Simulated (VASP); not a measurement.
Calculation: vdW-DF-cx, VASP's PBE PAW potentials (set 64) (plane waves; VASP).

VASP input:

File KPOINTS:
```
Automatic mesh
0
Gamma
6 6 4
0 0 0
```

**POSCAR**
```
SnS2
1.0
  1.8299694532  -3.1696003476   0.0000000000
  1.8299694532   3.1696003476   0.0000000000
  0.0000000000   0.0000000000   5.9088544516
Sn S
1 2
Cartesian
  1.8299694532  -3.1696003476   5.9088544516
  1.8299694532   1.0565355623   1.4696927195
  1.8299694532  -1.0565355623   4.4391617321
```

### INCAR
```
PREC = Accurate
LCHARG = .FALSE.
NSW = 60   ! most ionic steps
LASPH = .TRUE.   ! aspherical one-centre terms
EDIFFG = -0.02
IBRION = 2
LUSE_VDW = .TRUE.
SIGMA = 0.05   ! width (eV)
LREAL = .FALSE.   ! projection in real space or not
ENCUT = 520
NELM = 100
ALGO = Normal
EDIFF = 1E-6   ! SCF stop (eV)
GGA = CX
SYSTEM = SnS2
LMAXMIX = 4
LWAVE = .FALSE.
AGGAC = 0.0
ISMEAR = 0
ISIF = 3
```

POTCAR, in this order: Sn_d S (PBE.64 set). Program: vasp_std.

Output

OUTCAR:
```
 ion  position               nearest neighbor table
   1  0.000  0.000  0.000-   2 2.57   3 2.57   3 2.57   2 2.57   3 2.57   2 2.57
   2  0.333  0.667  0.249-   1 2.57   1 2.57   1 2.57
   3  0.667  0.333  0.751-   1 2.57   1 2.57   1 2.57
  LATTYP: Found a hexagonal cell.
 ALAT       =     3.6599391475
 C/A-ratio  =     1.6144679497
 Subroutine PRICEL returns:
 Original cell was already a primitive cell.
 Subroutine GETGRP returns: Found 12 space group operations
The static configuration has the point symmetry D_3d.
The dynamic configuration has the point symmetry D_3d.
 Subroutine INISYM returns: Found 12 space group operations
 Subroutine IBZKPT returns following result:
 Found     24 irreducible k-points:

 Following reciprocal coordinates:
            Coordinates               Weight
  0.000000  0.000000  0.000000      1.000000
  0.166667  0.000000  0.000000      6.000000
  0.333333  0.000000  0.000000      6.000000
  0.500000  0.000000  0.000000      3.000000
  0.166667  0.166667  0.000000      6.000000
  0.333333  0.166667  0.000000     12.000000
  0.333333  0.333333  0.000000      2.000000
...
```

File OSZICAR:
```
...
DAV:   4    -0.781603811036E+01   -0.78034E+00   -0.77918E+00  1010   0.242E+01
DAV:   5    -0.783560266431E+01   -0.19565E-01   -0.19562E-01  1305   0.393E+00    0.866E+00
DAV:   6    -0.740836468927E+01    0.42724E+00   -0.10698E+00  1217   0.121E+01    0.624E+00
DAV:   7    -0.738670765016E+01    0.21657E-01   -0.27963E-01  1048   0.388E+00    0.187E+00
DAV:   8    -0.738574123318E+01    0.96642E-03   -0.27787E-02  1095   0.180E+00    0.642E-01
DAV:   9    -0.738612151244E+01   -0.38028E-03   -0.23431E-03  1044   0.401E-01    0.147E-01
DAV:  10    -0.738612648902E+01   -0.49766E-05   -0.31230E-04  1180   0.149E-01    0.834E-02
DAV:  11    -0.738618033506E+01   -0.53846E-04   -0.73870E-05   957   0.572E-02    0.139E-02
DAV:  12    -0.738618308784E+01   -0.27528E-05   -0.35104E-06  1108   0.151E-02    0.140E-02
DAV:  13    -0.738618557246E+01   -0.24846E-05   -0.52209E-06   919   0.170E-02    0.306E-03
DAV:  14    -0.738618557496E+01   -0.25084E-08   -0.13535E-07   676   0.285E-03
   1 F= -.73861856E+01 E0= -.73861856E+01  d E =-.738619E+01
       N       E                     dE             d eps       ncg     rms          rms(c)
DAV:   1    -0.741097262048E+01   -0.24787E-01   -0.70043E-01  1059   0.134E+01    0.987E-01
DAV:   2    -0.739251579774E+01    0.18457E-01   -0.43288E-02  1061   0.347E+00    0.447E-01
DAV:   3    -0.738699197964E+01    0.55238E-02   -0.15641E-02  1051   0.203E+00    0.944E-02
DAV:   4    -0.738685916429E+01    0.13282E-03   -0.84645E-04   908   0.274E-01    0.508E-02
DAV:   5    -0.738677257621E+01    0.86588E-04   -0.93308E-05  1273   0.104E-01    0.157E-02
DAV:   6    -0.738677043716E+01    0.21391E-05   -0.89716E-06  1005   0.360E-02    0.630E-03
DAV:   7    -0.738676983019E+01    0.60697E-06   -0.11707E-06   658   0.104E-02
   2 F= -.73867698E+01 E0= -.73867698E+01  d E =-.584255E-03
       N       E                     dE             d eps       ncg     rms          rms(c)
DAV:   1    -0.739246341669E+01   -0.56930E-02   -0.13630E-01  1059   0.575E+00    0.444E-01
DAV:   2    -0.738880259266E+01    0.36608E-02   -0.85368E-03  1067   0.156E+00    0.197E-01
DAV:   3    -0.738773493483E+01    0.10677E-02   -0.29765E-03  1052   0.893E-01    0.431E-02
DAV:   4    -0.738771364355E+01    0.21291E-04   -0.16373E-04   949   0.120E-01    0.235E-02
DAV:   5    -0.738770371606E+01    0.99275E-05   -0.18105E-05  1268   0.465E-02    0.734E-03
DAV:   6    -0.738770412302E+01   -0.40696E-06   -0.16468E-06   556   0.167E-02
   3 F= -.73877041E+01 E0= -.73877041E+01  d E =-.151855E-02
       N       E                     dE             d eps       ncg     rms          rms(c)
DAV:   1    -0.738849011485E+01   -0.78640E-03   -0.23999E-02  1017   0.200E+00    0.138E-01
DAV:   2    -0.738806219102E+01    0.42792E-03   -0.13189E-03  1061   0.515E-01    0.679E-02
DAV:   3    -0.738794095364E+01    0.12124E-03   -0.35332E-04  1102   0.297E-01    0.191E-02
DAV:   4    -0.738793975603E+01    0.11976E-05   -0.21610E-05  1081   0.430E-02    0.129E-02
DAV:   5    -0.738793975652E+01   -0.49249E-09   -0.15640E-06   664   0.205E-02
   4 F= -.73879398E+01 E0= -.73879398E+01  d E =-.235633E-03
       N       E                     dE             d eps       ncg     rms          rms(c)
DAV:   1    -0.738897829954E+01   -0.10385E-02   -0.39642E-02  1016   0.258E+00    0.177E-01
DAV:   2    -0.738827350798E+01    0.70479E-03   -0.21754E-03  1075   0.660E-01    0.873E-02
DAV:   3    -0.738807358399E+01    0.19992E-03   -0.58122E-04  1094   0.382E-01    0.245E-02
DAV:   4    -0.738807100284E+01    0.25811E-05   -0.35761E-05  1073   0.553E-02    0.165E-02
DAV:   5    -0.738807047907E+01    0.52378E-06   -0.29716E-06   921   0.262E-02
   5 F= -.73880705E+01 E0= -.73880705E+01  d E =-.366356E-03
       N       E                     dE             d eps       ncg     rms          rms(c)
DAV:   1    -0.738847559959E+01   -0.40460E-03   -0.23554E-02   828   0.124E+00    0.112E-01
DAV:   2    -0.738832802862E+01    0.14757E-03   -0.14887E-03   862   0.418E-01    0.587E-02
DAV:   3    -0.738824831834E+01    0.79710E-04   -0.14155E-04   976   0.165E-01    0.303E-02
DAV:   4    -0.738823296940E+01    0.15349E-04   -0.43591E-05  1195   0.827E-02    0.109E-02
DAV:   5    -0.738823307908E+01   -0.10967E-06   -0.60683E-06   954   0.211E-02
   6 F= -.73882331E+01 E0= -.73882331E+01  d E =-.162600E-03
       N       E                     dE             d eps       ncg     rms          rms(c)
DAV:   1    -0.739075100291E+01   -0.25180E-02   -0.21169E-01   829   0.369E+00    0.336E-01
DAV:   2    -0.738942448893E+01    0.13265E-02   -0.13403E-02   862   0.122E+00    0.176E-01
DAV:   3    -0.738870616706E+01    0.71832E-03   -0.12574E-03   986   0.487E-01    0.911E-02
DAV:   4    -0.738856750114E+01    0.13867E-03   -0.38847E-04  1195   0.245E-01    0.338E-02
DAV:   5    -0.738856606886E+01    0.14323E-05   -0.52229E-05  1128   0.619E-02    0.188E-02
DAV:   6    -0.738856646724E+01   -0.39838E-06   -0.42278E-06  1018   0.212E-02
   7 F= -.73885665E+01 E0= -.73885665E+01  d E =-.495988E-03
       N       E                     dE             d eps       ncg     rms          rms(c)
DAV:   1    -0.739740387379E+01   -0.88378E-02   -0.84991E-01   829   0.738E+00    0.670E-01
DAV:   2    -0.739199762818E+01    0.54062E-02   -0.54004E-02   862   0.232E+00    0.352E-01
DAV:   3    -0.738907870476E+01    0.29189E-02   -0.50347E-03  1026   0.961E-01    0.181E-01
DAV:   4    -0.738854099350E+01    0.53771E-03   -0.15048E-03  1177   0.480E-01    0.707E-02
DAV:   5    -0.738853238584E+01    0.86077E-05   -0.18078E-04  1087   0.117E-01    0.428E-02
DAV:   6    -0.738853132840E+01    0.10574E-05   -0.19179E-05  1107   0.496E-02    0.782E-03
DAV:   7    -0.738853254480E+01   -0.12164E-05   -0.42279E-06   963   0.284E-02    0.377E-03
DAV:   8    -0.738853270974E+01   -0.16493E-06   -0.44040E-07   466   0.546E-03
   8 F= -.73885327E+01 E0= -.73885327E+01  d E =-.462231E-03
       N       E                     dE             d eps       ncg     rms          rms(c)
DAV:   1    -0.739155899716E+01   -0.30265E-02   -0.28285E-01   829   0.433E+00    0.395E-01
DAV:   2    -0.738983963773E+01    0.17194E-02   -0.17931E-02   862   0.141E+00    0.208E-01
DAV:   3    -0.738889010983E+01    0.94953E-03   -0.15677E-03   980   0.542E-01    0.109E-01
DAV:   4    -0.738867493412E+01    0.21518E-03   -0.56122E-04  1203   0.295E-01    0.344E-02
DAV:   5    -0.738866947643E+01    0.54577E-05   -0.74506E-05  1155   0.759E-02    0.186E-02
DAV:   6    -0.738866899754E+01    0.47889E-06   -0.51176E-06  1023   0.205E-02
   9 F= -.73886690E+01 E0= -.73886690E+01  d E =-.598518E-03
       N       E                     dE             d eps       ncg     rms          rms(c)
DAV:   1    -0.738884667649E+01   -0.17720E-03   -0.53528E-03  1000   0.898E-01    0.664E-02
DAV:   2    -0.738875068883E+01    0.95988E-04   -0.35785E-04  1027   0.272E-01    0.354E-02
DAV:   3    -0.738871847516E+01    0.32214E-04   -0.74036E-05  1003   0.131E-01    0.126E-02
DAV:   4    -0.738871711821E+01    0.13569E-05   -0.78487E-06  1160   0.288E-02    0.600E-03
DAV:   5    -0.738871724627E+01   -0.12806E-06   -0.41870E-07   433   0.879E-03
  10 F= -.73887172E+01 E0= -.73887172E+01  d E =-.482487E-04
       N       E                     dE             d eps       ncg     rms          rms(c)
DAV:   1    -0.738912153097E+01   -0.40441E-03   -0.14161E-02  1000   0.147E+00    0.107E-01
DAV:   2    -0.738886759607E+01    0.25393E-03   -0.94674E-04  1027   0.440E-01    0.578E-02
DAV:   3    -0.738878240056E+01    0.85196E-04   -0.19623E-04  1014   0.211E-01    0.210E-02
DAV:   4    -0.738877808710E+01    0.43135E-05   -0.21108E-05  1171   0.468E-02    0.982E-03
DAV:   5    -0.738877800186E+01    0.85234E-07   -0.11318E-06   468   0.145E-02
  11 F= -.73887780E+01 E0= -.73887780E+01  d E =-.109004E-03
```

File OUTCAR:
```
------------------------ aborting loop because EDIFF is reached ----------------------------------------
  FORCE on cell =-STRESS in cart. coord.  units (eV):
  Direction    XX          YY          ZZ          XY          YZ          ZX
  --------------------------------------------------------------------------------------
  Total       -0.0502492     -0.0502492     -0.0473167      0.0000000     -0.0000000      0.0000000
  in kB       -1.1796754     -1.1796756     -1.1108304      0.0000000     -0.0000000      0.0000000
  external PRESSURE =      -1.1567271 kB  Pullay stress =       0.0000000 kB
  volume of cell :       68.25
      direct lattice vectors                 reciprocal lattice vectors
     1.833091605 -3.175008075  0.000000000     0.272763237 -0.157479914 -0.000000000
     1.833091605  3.175008075  0.000000000     0.272763237  0.157479914 -0.000000000
     0.000000000  0.000000000  5.862976773    -0.000000000 -0.000000000  0.170561822
  FREE ENERGIE OF THE ION-ELECTRON SYSTEM (eV)
  ---------------------------------------------------
  free  energy   TOTEN  =        -7.3887780019 eV

  energy  without entropy=       -7.3887780019  energy(sigma->0) =       -7.38877800

 reached required accuracy - stopping structural energy minimisation
```
(Selected blocks of OUTCAR.)

### CONTCAR
```
SnS2
   1.00000000000000
     1.8330916054277302   -3.1750080752960503    0.0000000000000000
     1.8330916054277302    3.1750080752960503    0.0000000000000000
     0.0000000000000000    0.0000000000000000    5.8629767726284836
  Sn              S
     1     2
Direct
     0.0000000000000000    0.0000000000000000    0.0000000000000000
     0.3333330000000032    0.6666669999999968    0.2527302492835924
     0.6666669999999968    0.3333330000000032    0.7472697507164077
```

The compound is SnS2 in the 1T layered structure. This run relaxes it. Symmetry was kept, so distortions that lower it aren't found. The start is the result of an earlier pass.
